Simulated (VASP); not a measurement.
Computed with PBE GGA, VASP's PBE PAW potentials (set 64) (plane waves; VASP).

VASP ran on this input.

**POSCAR**
```
MnSb
1.0
  2.1063000000  -3.6482190000   0.0000000000
  2.1063000000   3.6482190000   0.0000000000
  0.0000000000   0.0000000000   5.9058000000
Mn Sb
2 2
Cart
  0.0000000000   0.0000000000   2.9529000000
  0.0000000000   0.0000000000   0.0000000000
  2.1063000000   1.2160754321   1.4764500000
  2.1063000000  -1.2160754321   4.4293500000
```

INCAR:
```
# general
SYSTEM  = MnSb
PREC    = Accurate
ENCUT   = 400
LREAL   = F
LASPH   = T

# electronic loop
EDIFF   = 1E-6
NELM    = 100
ALGO    = Normal
LMAXMIX = 4

# smearing
ISMEAR  = 1
SIGMA   = 0.1

# functional
GGA     = PE

# spin
ISPIN   = 2
MAGMOM  = 3.6 3.6 0.0 0.0

# ions
ISIF    = 2

# output
LWAVE   = F
LCHARG  = F
LORBIT  = 10
```

KPOINTS:
```
Automatic mesh
0
Gamma
8 8 5
0 0 0
```

POTCAR, in this order: Mn_pv Sb (PBE.64 set). Program: vasp_std.

The moments were started parallel, and other spin orders were not tried in this run. Unless said otherwise, spin-orbit coupling is left out, though it shifts the bands of the heavy elements here.

Question: What does the run give for the energy per atom (σ→0), cell moment, pressure, band gap (on the k-mesh)?

Answer: 
The energy per atom (σ→0) comes out as -6.548 eV/atom and the cell moment is 7.08 μB. The band gap (on the k-mesh) comes out as none (metal, semimetal or under 0.01 eV) and the pressure is -5.37 GPa.

**OSZICAR**
```
...
DAV:   9    -0.261833245084E+02    0.49517E-02   -0.21142E-01  3404   0.373E+00    0.159E+00
DAV:  10    -0.261902587132E+02   -0.69342E-02   -0.21900E-02  3300   0.955E-01    0.992E-01
DAV:  11    -0.261933378845E+02   -0.30792E-02   -0.39985E-03  3588   0.550E-01    0.476E-01
DAV:  12    -0.261940614537E+02   -0.72357E-03   -0.22561E-03  3574   0.404E-01    0.149E-01
DAV:  13    -0.261940760898E+02   -0.14636E-04   -0.31391E-04  3438   0.127E-01    0.112E-01
DAV:  14    -0.261941221979E+02   -0.46108E-04   -0.14820E-04  3458   0.103E-01    0.401E-02
DAV:  15    -0.261941231292E+02   -0.93131E-06   -0.86776E-06  3192   0.245E-02
   1 F= -.26194123E+02 E0= -.26193975E+02  d E =-.444368E-03  mag=     7.0768
```

The compound is MnSb in the NiAs type structure. The cell was not relaxed at this level.
